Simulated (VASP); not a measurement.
A (110) film of BAs (zinc blende), modelled as strained bulk without vacuum or surfaces, under uniaxial in-plane strain along [001], the other in-plane axis held, normal axis and ions relaxed with LDA. Gaps from LDA in VASP (PAW), over mesh and path in the film cell's folded zone.

```csv
strain (%),gap (eV)
-1,0.901
+1,1.022
```

Problem. Take the line through the two rows and predict the gap at -2 %.

Solution. The slope is 0.060 eV per cent, which gives 0.962 + (0.060)(-2) = 0.84 eV. The run gave 0.72 eV, -0.12 eV from the line, so the dependence isn't linear over this range; another valley or band may have taken over.

Runs of the series that failed, ran out of time, didn't relax or are held back are left out.

The compound is BAs in the zinc blende structure.
